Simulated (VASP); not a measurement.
OSZICAR of a VASP run on K:

OSZICAR:
```
       N       E                     dE             d eps       ncg     rms           ort
SDA:   1    -0.745562719635E+01   -0.74556E+01    0.00000E+00     9   0.719E-01   0.000E+00
CGA:   2    -0.747721253132E+01   -0.21585E-01   -0.21751E-01     9   0.134E-01  -0.159E-02
CGA:   3    -0.747969884067E+01   -0.24863E-02   -0.24855E-02     9   0.446E-02  -0.128E-03
CGA:   4    -0.748077633507E+01   -0.10775E-02   -0.10711E-02     9   0.206E-02   0.234E-03
CGA:   5    -0.748124848286E+01   -0.47215E-03   -0.47066E-03     9   0.730E-03   0.190E-03
CGA:   6    -0.748149802051E+01   -0.24954E-03   -0.24239E-03     9   0.570E-03   0.769E-04
CGA:   7    -0.748170258436E+01   -0.20456E-03   -0.20199E-03     9   0.288E-03   0.289E-04
SDA:   8    -0.748177491879E+01   -0.72334E-04   -0.71881E-04     9   0.125E-03   0.723E-04
CGA:   9    -0.748181092334E+01   -0.36005E-04   -0.34642E-04     9   0.590E-04   0.273E-04
SDA:  10    -0.748183989982E+01   -0.28976E-04   -0.26179E-04     9   0.322E-04   0.167E-04
CGA:  11    -0.748184793642E+01   -0.80366E-05   -0.80304E-05     9   0.165E-04   0.780E-05
SDA:  12    -0.748186101875E+01   -0.13082E-04   -0.11639E-04     9   0.165E-04   0.468E-05
SDA:  13    -0.748186339026E+01   -0.23715E-05   -0.31285E-05     9   0.601E-05   0.815E-05
SDA:  14    -0.748186515421E+01   -0.17640E-05   -0.17077E-05     9   0.385E-05   0.439E-05
SDA:  15    -0.748186631234E+01   -0.11581E-05   -0.11441E-05     9   0.315E-05   0.339E-05
SDA:  16    -0.748186838911E+01   -0.20768E-05   -0.14510E-05     9   0.264E-05   0.261E-05
SDA:  17    -0.748186884885E+01   -0.45974E-06   -0.56440E-06     9   0.213E-05   0.221E-05
SDA:  18    -0.748187028177E+01   -0.14329E-05   -0.10262E-05     9   0.191E-05   0.172E-05
SDA:  19    -0.748187061025E+01   -0.32847E-06   -0.37511E-06     9   0.153E-05   0.143E-05
   1 F= -.74818706E+01 E0= -.74818706E+01  d E =-.394298E-19  mag=     1.0000
```

Question: Which electronic solver shows in the log?

Answer: It is an all-band solver (ALGO = All or Conjugate), which mixes steepest-descent steps (SDA) with conjugate-gradient steps (CGA). The INCAR had ALGO = All.

Question: How was spin treated?

Answer: Collinear spin (ISPIN = 2): the summary line carries one mag value, 1.00 μB in the cell.

Question: Can the final energy be trusted as converged?

Answer: The run converged. It stopped with EDIFF = 1E-6, NELM = 200 (SCAN meta-GGA, plane waves, VASP's PBE PAW potentials (set 64)).

The cell is a free atom in a box. The total moment is imposed (NUPDOWN = 1), which fits the single 4s electron of K outside closed shells.
